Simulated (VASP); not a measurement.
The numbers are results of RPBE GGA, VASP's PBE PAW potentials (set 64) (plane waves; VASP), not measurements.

VASP input:

KPOINTS:
```
Automatic mesh
0
Gamma
15 15 15
0 0 0
```

### POSCAR
```
TiN
1
    0.0000000000     2.0942420483     2.0942420483
    2.0942420483     0.0000000000     2.0942420483
    2.0942420483     2.0942420483     0.0000000000
Ti N
1 1
Direct
  0.0000000000   0.0000000000   0.0000000000
  0.5000000000   0.5000000000   0.5000000000
```

INCAR:
```
! general
SYSTEM  = TiN
PREC    = Accurate
ENCUT   = 520
LREAL   = .False.
LASPH   = .True.

! electronic loop
EDIFF   = 1E-7
NELM    = 100
ALGO    = Normal
LMAXMIX = 4

! smearing
ISMEAR  = 1
SIGMA   = 0.1

! functional
GGA     = RP

! ions
ISIF    = 2

! output
LWAVE   = .False.
LCHARG  = .False.
```

POTCAR, in this order: Ti_sv N (PBE.64 set). Program: vasp_std.

The resulting files:

### OSZICAR
```
       N       E                     dE             d eps       ncg     rms          rms(c)
DAV:   1     0.146144585738E+03    0.14614E+03   -0.89610E+03  2884   0.170E+03
DAV:   2    -0.100763900777E+02   -0.15622E+03   -0.14922E+03  3056   0.426E+02
DAV:   3    -0.230532397787E+02   -0.12977E+02   -0.12689E+02  3528   0.119E+02
DAV:   4    -0.236546770116E+02   -0.60144E+00   -0.58693E+00  3972   0.246E+01
DAV:   5    -0.236700354720E+02   -0.15358E-01   -0.15357E-01  3660   0.349E+00    0.192E+01
DAV:   6    -0.188316256964E+02    0.48384E+01   -0.29975E+01  3488   0.719E+01    0.664E+00
DAV:   7    -0.186233543576E+02    0.20827E+00   -0.28844E+00  3296   0.225E+01    0.514E+00
DAV:   8    -0.186647752496E+02   -0.41421E-01   -0.74532E-01  3076   0.129E+01    0.307E+00
DAV:   9    -0.186134844253E+02    0.51291E-01   -0.13743E-01  3088   0.599E+00    0.107E+00
DAV:  10    -0.186101615571E+02    0.33229E-02   -0.52050E-02  3228   0.353E+00    0.421E-01
DAV:  11    -0.186092231893E+02    0.93837E-03   -0.46014E-03  3284   0.103E+00    0.115E-01
DAV:  12    -0.186091504248E+02    0.72764E-04   -0.64948E-04  3712   0.411E-01    0.289E-02
DAV:  13    -0.186091514658E+02   -0.10410E-05   -0.75238E-05  3532   0.126E-01    0.934E-03
DAV:  14    -0.186091512215E+02    0.24434E-06   -0.31749E-06  3432   0.244E-02    0.199E-03
DAV:  15    -0.186091512900E+02   -0.68516E-07   -0.54908E-07  3452   0.104E-02
   1 F= -.18609151E+02 E0= -.18609235E+02  d E =0.251462E-03
```

OUTCAR:
```
------------------------ aborting loop because EDIFF is reached ----------------------------------------
  FORCE on cell =-STRESS in cart. coord.  units (eV):
  Direction    XX          YY          ZZ          XY          YZ          ZX
  --------------------------------------------------------------------------------------
  Total        2.1268238      2.1268238      2.1268238      0.0000000      0.0000000      0.0000000
  in kB      185.4946847    185.4946847    185.4946847      0.0000000      0.0000000      0.0000000
  external PRESSURE =     185.4946847 kB  Pullay stress =       0.0000000 kB
  volume of cell :       18.37
      direct lattice vectors                 reciprocal lattice vectors
     0.000000000  2.094242048  2.094242048    -0.238749862  0.238749862  0.238749862
     2.094242048  0.000000000  2.094242048     0.238749862 -0.238749862  0.238749862
     2.094242048  2.094242048  0.000000000     0.238749862  0.238749862 -0.238749862
 POSITION                                       TOTAL-FORCE (eV/Angst)
 -----------------------------------------------------------------------------------
      0.00000      0.00000      0.00000        -0.000000      0.000000      0.000000
      2.09424      2.09424      2.09424         0.000000     -0.000000     -0.000000
 -----------------------------------------------------------------------------------
    total drift:                                0.000000     -0.000000     -0.000000
  FREE ENERGIE OF THE ION-ELECTRON SYSTEM (eV)
  ---------------------------------------------------
  free  energy   TOTEN  =       -18.6091512900 eV

  energy  without entropy=      -18.6094027517  energy(sigma->0) =      -18.60923511
```
(Selected blocks of OUTCAR.)

The compound is TiN in the rock salt structure. This cell is one point of a volume scan, at 0.94 of the reference volume. The electron count is odd and the run is not spin-polarised, which forces a metal.
